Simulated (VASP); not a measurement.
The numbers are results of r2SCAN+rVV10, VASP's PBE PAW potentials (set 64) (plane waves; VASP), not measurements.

VASP ran on this input.

**INCAR**
```
ALGO = Normal
BPARAM = 11.95
CPARAM = 0.0093
EDIFF = 1E-6
EDIFFG = -0.02
ENCUT = 400
IBRION = 2
ISIF = 4
ISMEAR = 1
LASPH = T
LCHARG = F
LMAXMIX = 4
LMIXTAU = T
LREAL = F
LUSE_VDW = T
LWAVE = F
METAGGA = R2SCAN
NELM = 100
NSW = 60
PREC = Accurate
SIGMA = 0.1
SYSTEM = TiS2 monolayer
```

**KPOINTS**
```
K-points
0
Gamma
10 10 1
```

**POSCAR**
```
TiS2 monolayer
1
    3.3360523034     0.0000000000    -0.0000000000
   -1.6680261517     2.8891063105     0.0000000000
    0.0000000000     0.0000000000    19.6949292587
S Ti
2 1
Direct
  0.6666670000   0.3333330000   0.4271818331
  0.3333330000   0.6666670000   0.5728181669
  1.0000000000   0.0000000000   0.5000000000
```

POTCAR, in this order: S Ti_sv (PBE.64 set). Program: vasp_std.

The resulting files:

**OSZICAR**
```
...
DAV:   6    -0.327125458264E+02    0.61221E-04   -0.24545E-03   448   0.462E-01    0.463E-02
DAV:   7    -0.327123378942E+02    0.20793E-03   -0.87030E-04   448   0.259E-01    0.243E-02
DAV:   8    -0.327135703039E+02   -0.12324E-02   -0.11662E-03   456   0.257E-01    0.154E-02
DAV:   9    -0.327134049738E+02    0.16533E-03   -0.53338E-04   448   0.255E-01    0.133E-02
DAV:  10    -0.327132919410E+02    0.11303E-03   -0.38803E-04   448   0.225E-01    0.766E-03
DAV:  11    -0.327137451056E+02   -0.45316E-03   -0.38409E-04   504   0.159E-01    0.899E-03
DAV:  12    -0.327137265344E+02    0.18571E-04   -0.11942E-04   448   0.115E-01    0.337E-03
DAV:  13    -0.327136912984E+02    0.35236E-04   -0.43750E-05   448   0.645E-02    0.256E-03
DAV:  14    -0.327137832799E+02   -0.91982E-04   -0.72172E-05   456   0.783E-02    0.126E-03
DAV:  15    -0.327137985256E+02   -0.15246E-04   -0.10586E-05   464   0.279E-02    0.155E-03
DAV:  16    -0.327137998175E+02   -0.12919E-05   -0.12420E-06   352   0.114E-02    0.839E-04
DAV:  17    -0.327138025334E+02   -0.27159E-05   -0.68167E-06   472   0.212E-02    0.126E-03
DAV:  18    -0.327138057844E+02   -0.32510E-05   -0.72279E-07   328   0.979E-03    0.946E-04
DAV:  19    -0.327138079779E+02   -0.21935E-05   -0.10258E-06   336   0.884E-03    0.428E-04
DAV:  20    -0.327138084792E+02   -0.50124E-06   -0.46896E-07   320   0.802E-03
   2 F= -.32713808E+02 E0= -.32714087E+02  d E =-.195089E-01
       N       E                     dE             d eps       ncg     rms          rms(c)
DAV:   1    -0.327739028346E+02   -0.60095E-01   -0.28195E+00   448   0.200E+01    0.158E+00
DAV:   2    -0.327481285837E+02    0.25774E-01   -0.36498E-01   456   0.498E+00    0.110E+00
DAV:   3    -0.327238356045E+02    0.24293E-01   -0.10128E-01   560   0.284E+00    0.526E-01
DAV:   4    -0.327204139928E+02    0.34216E-02   -0.22548E-02   576   0.112E+00    0.222E-01
DAV:   5    -0.327213670363E+02   -0.95304E-03   -0.37133E-03   480   0.534E-01    0.999E-02
DAV:   6    -0.327213839753E+02   -0.16939E-04   -0.20640E-03   448   0.423E-01    0.534E-02
DAV:   7    -0.327212248793E+02    0.15910E-03   -0.10003E-03   448   0.270E-01    0.267E-02
DAV:   8    -0.327223547139E+02   -0.11298E-02   -0.12777E-03   456   0.258E-01    0.175E-02
DAV:   9    -0.327221822534E+02    0.17246E-03   -0.54839E-04   448   0.253E-01    0.143E-02
DAV:  10    -0.327222433799E+02   -0.61126E-04   -0.36820E-04   448   0.216E-01    0.918E-03
DAV:  11    -0.327226296315E+02   -0.38625E-03   -0.29423E-04   504   0.144E-01    0.751E-03
DAV:  12    -0.327225921476E+02    0.37484E-04   -0.99640E-05   448   0.118E-01    0.455E-03
DAV:  13    -0.327225751820E+02    0.16966E-04   -0.64320E-05   448   0.939E-02    0.258E-03
DAV:  14    -0.327226727266E+02   -0.97545E-04   -0.57379E-05   480   0.737E-02    0.151E-03
DAV:  15    -0.327226881003E+02   -0.15374E-04   -0.73742E-06   448   0.256E-02    0.131E-03
DAV:  16    -0.327226811133E+02    0.69870E-05   -0.61101E-06   448   0.285E-02    0.156E-03
DAV:  17    -0.327226947565E+02   -0.13643E-04   -0.53719E-06   448   0.256E-02    0.125E-03
DAV:  18    -0.327226943340E+02    0.42244E-06   -0.23769E-06   336   0.171E-02
   3 F= -.32722694E+02 E0= -.32722911E+02  d E =-.283948E-01
       N       E                     dE             d eps       ncg     rms          rms(c)
DAV:   1    -0.327251090073E+02   -0.24143E-02   -0.11578E-01   448   0.403E+00    0.326E-01
DAV:   2    -0.327238157297E+02    0.12933E-02   -0.16561E-02   456   0.108E+00    0.226E-01
DAV:   3    -0.327228708244E+02    0.94491E-03   -0.49968E-03   464   0.647E-01    0.104E-01
DAV:   4    -0.327225862551E+02    0.28457E-03   -0.98519E-04   536   0.239E-01    0.464E-02
DAV:   5    -0.327226538590E+02   -0.67604E-04   -0.34400E-04   512   0.146E-01    0.215E-02
DAV:   6    -0.327227666028E+02   -0.11274E-03   -0.12543E-04   464   0.958E-02    0.110E-02
DAV:   7    -0.327227861924E+02   -0.19590E-04   -0.36785E-05   464   0.471E-02    0.546E-03
DAV:   8    -0.327228811647E+02   -0.94972E-04   -0.65275E-05   480   0.612E-02    0.487E-03
DAV:   9    -0.327229018432E+02   -0.20678E-04   -0.39339E-05   448   0.675E-02    0.297E-03
DAV:  10    -0.327229128588E+02   -0.11016E-04   -0.16793E-05   448   0.471E-02    0.197E-03
DAV:  11    -0.327229473865E+02   -0.34528E-04   -0.18171E-05   528   0.343E-02    0.116E-03
DAV:  12    -0.327229563820E+02   -0.89954E-05   -0.55100E-06   448   0.257E-02    0.112E-03
DAV:  13    -0.327229602527E+02   -0.38707E-05   -0.24623E-06   456   0.157E-02    0.403E-04
DAV:  14    -0.327229611402E+02   -0.88748E-06   -0.71056E-07   320   0.100E-02
   4 F= -.32722961E+02 E0= -.32723173E+02  d E =-.286616E-01
       N       E                     dE             d eps       ncg     rms          rms(c)
DAV:   1    -0.327401116682E+02   -0.17151E-01   -0.19492E+00   448   0.112E+01    0.104E+00
DAV:   2    -0.327448572072E+02   -0.47455E-02   -0.16327E-01   456   0.331E+00    0.688E-01
DAV:   3    -0.327329836597E+02    0.11874E-01   -0.30069E-02   472   0.167E+00    0.316E-01
DAV:   4    -0.327309910593E+02    0.19926E-02   -0.51765E-03   488   0.517E-01    0.231E-01
DAV:   5    -0.327309490113E+02    0.42048E-04   -0.15887E-03   568   0.354E-01    0.510E-02
DAV:   6    -0.327305706317E+02    0.37838E-03   -0.27215E-04   536   0.146E-01    0.302E-02
DAV:   7    -0.327314308633E+02   -0.86023E-03   -0.41954E-04   448   0.164E-01    0.182E-02
DAV:   8    -0.327313247118E+02    0.10615E-03   -0.21179E-04   448   0.114E-01    0.784E-03
DAV:   9    -0.327316915998E+02   -0.36689E-03   -0.12828E-04   448   0.945E-02    0.425E-03
DAV:  10    -0.327308758336E+02    0.81577E-03   -0.51984E-04   448   0.192E-01    0.887E-03
DAV:  11    -0.327318650214E+02   -0.98919E-03   -0.31132E-04   448   0.172E-01    0.237E-03
DAV:  12    -0.327318840344E+02   -0.19013E-04   -0.10636E-05   512   0.369E-02    0.294E-03
DAV:  13    -0.327319388293E+02   -0.54795E-04   -0.22101E-05   464   0.446E-02    0.104E-03
DAV:  14    -0.327319416825E+02   -0.28532E-05   -0.60101E-06   472   0.215E-02    0.113E-03
DAV:  15    -0.327319457297E+02   -0.40472E-05   -0.16560E-06   360   0.132E-02    0.114E-03
DAV:  16    -0.327319484747E+02   -0.27450E-05   -0.13839E-06   328   0.991E-03    0.245E-04
DAV:  17    -0.327319501734E+02   -0.16987E-05   -0.48543E-07   312   0.688E-03    0.321E-04
DAV:  18    -0.327319509851E+02   -0.81171E-06   -0.20141E-07   280   0.449E-03
   5 F= -.32731951E+02 E0= -.32732004E+02  d E =-.898984E-02
       N       E                     dE             d eps       ncg     rms          rms(c)
DAV:   1    -0.327335830039E+02   -0.16328E-02   -0.31134E-01   448   0.450E+00    0.426E-01
DAV:   2    -0.327355713075E+02   -0.19883E-02   -0.27577E-02   456   0.137E+00    0.278E-01
DAV:   3    -0.327332651380E+02    0.23062E-02   -0.64669E-03   448   0.791E-01    0.119E-01
DAV:   4    -0.327325992289E+02    0.66591E-03   -0.12003E-03   448   0.259E-01    0.931E-02
DAV:   5    -0.327325952410E+02    0.39880E-05   -0.29616E-04   568   0.153E-01    0.189E-02
DAV:   6    -0.327324717013E+02    0.12354E-03   -0.79590E-05   520   0.757E-02    0.126E-02
DAV:   7    -0.327327189829E+02   -0.24728E-03   -0.94490E-05   448   0.761E-02    0.773E-03
DAV:   8    -0.327327224470E+02   -0.34641E-05   -0.36700E-05   448   0.494E-02    0.357E-03
DAV:   9    -0.327328166134E+02   -0.94166E-04   -0.54897E-05   448   0.610E-02    0.179E-03
DAV:  10    -0.327327876269E+02    0.28986E-04   -0.74868E-05   448   0.741E-02    0.322E-03
DAV:  11    -0.327328644601E+02   -0.76833E-04   -0.42073E-05   448   0.661E-02    0.102E-03
DAV:  12    -0.327328773551E+02   -0.12895E-04   -0.31084E-06   440   0.188E-02    0.106E-03
DAV:  13    -0.327328846312E+02   -0.72761E-05   -0.31404E-06   480   0.170E-02    0.665E-04
DAV:  14    -0.327328823580E+02    0.22732E-05   -0.90561E-07   328   0.109E-02    0.447E-04
DAV:  15    -0.327328855352E+02   -0.31772E-05   -0.45390E-07   320   0.752E-03    0.352E-04
DAV:  16    -0.327328860815E+02   -0.54628E-06   -0.15530E-07   272   0.440E-03
   6 F= -.32732886E+02 E0= -.32732939E+02  d E =-.992494E-02
```

**OUTCAR**
```
------------------------ aborting loop because EDIFF is reached ----------------------------------------
  FORCE on cell =-STRESS in cart. coord.  units (eV):
  Direction    XX          YY          ZZ          XY          YZ          ZX
  --------------------------------------------------------------------------------------
  Total       -0.0535015     -0.0535015     -0.0341541      0.0000000     -0.0000000      0.0000000
  in kB       -0.4515703     -0.4515704     -0.2882718      0.0000000     -0.0000000      0.0000000
  external PRESSURE =      -0.3971375 kB  Pullay stress =       0.0000000 kB
  volume of cell :      189.82
      direct lattice vectors                 reciprocal lattice vectors
     3.415287956 -0.000000000 -0.000000000     0.292801079  0.169048763  0.000000000
    -1.707643978  2.957726459  0.000000000     0.000000000  0.338097527  0.000000000
     0.000000000 -0.000000000 18.791673844    -0.000000000 -0.000000000  0.053215057
 POSITION                                       TOTAL-FORCE (eV/Angst)
 -----------------------------------------------------------------------------------
      1.70765      0.98591      7.99095         0.000000      0.000000     -0.016648
     -0.00000      1.97182     10.80072        -0.000000     -0.000000      0.016648
      3.41529     -0.00000      9.39584         0.000000      0.000000      0.000000
 -----------------------------------------------------------------------------------
    total drift:                                0.000000     -0.000000      0.000000
  FREE ENERGIE OF THE ION-ELECTRON SYSTEM (eV)
  ---------------------------------------------------
  free  energy   TOTEN  =       -32.7328860815 eV

  energy  without entropy=      -32.7330453735  energy(sigma->0) =      -32.73293918

 reached required accuracy - stopping structural energy minimisation
```
(Selected blocks of OUTCAR.)

**CONTCAR**
```
TiS2 monolayer
   1.00000000000000
     3.4152879563397645   -0.0000000000000000   -0.0000000000000000
    -1.7076439781698822    2.9577264589362615    0.0000000000000000
     0.0000000000000000   -0.0000000000000000   18.7916738439528537
  S               Ti
     2     1
Direct
     0.6666669999999968    0.3333330000000032    0.4252390755209582
     0.3333330000000032    0.6666669999999968    0.5747609244790418
     1.0000000000000000    0.0000000000000000    0.5000000000000000
```

The cell holds a wide vacuum, so values per volume refer to the whole cell.

The cell is a sheet with vacuum, built from a generated structure.
